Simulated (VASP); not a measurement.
Consider the following.

```
CELL_PARAMETERS angstrom
      4.38646     0.00000     0.00000
      0.00000     4.38646     0.00000
      0.00000     0.00000     4.38646
ATOMIC_POSITIONS crystal
  Cs 0.00000 0.00000 0.00000
  Br 0.50000 0.50000 0.50000
```

Level of theory: PBE GGA, VASP's PBE PAW potentials (set 64) (plane waves; VASP). Settings: 480 eV cut-off, 6×6×6 Γ-centred mesh, Gaussian smearing of 0.050 eV, potentials Cs_sv Br.

Unless said otherwise, spin-orbit coupling is left out, though it shifts the bands of the heavy elements here.

Each row applies one change to this cell, which was relaxed at other settings and keeps the small stress of the first row; at a fixed cut-off the stress holds a Pulay part, so it need not integrate to ΔE exactly. Stress is in GPa, positive when the cell is compressed; gaps are those on the k-mesh, and 0.00 means metallic.

```
change                                    ΔE (meV/atom)    σxx    σyy    σzz  largest shear component, with its sign (GPa)  largest force (eV/Å)  gap (eV)
----------------------------------------  -------------  -----  -----  -----  --------------------------------------------  --------------------  --------
none                                                0.0   0.06   0.06   0.06                                          0.00                 0.000      4.25
biaxial strain of -1.5 % in the yz plane            2.6   0.24   0.58   0.58                                          0.00                 0.000      4.34
atom 2 (Br) moved by 0.075 Å along y                0.8   0.08   0.07   0.08                                          0.00                 0.044      4.25
biaxial strain of +2.0 % in the xz plane            2.5  -0.53  -0.11  -0.53                                          0.00                 0.000      4.06
shear strain γ_xy = +0.5 %                          0.0   0.06   0.06   0.06                                         -0.02                 0.000      4.25
atom 2 (Br) moved by -0.050 Å along x               0.4   0.06   0.07   0.07                                          0.00                 0.029      4.25
biaxial strain of -4.0 % in the xy plane           16.6   1.63   1.63   0.69                                          0.00                 0.000      4.48
atom 2 (Br) moved by 0.075 Å along x                0.8   0.07   0.08   0.08                                          0.00                 0.044      4.25
shear strain γ_yz = +1.0 %                          0.1   0.06   0.06   0.06                                         -0.05                 0.000      4.25
```

Failed runs are left out, and for metals the shear rows, which the mesh's noise covers.

The compound is CsBr in the CsCl type structure.
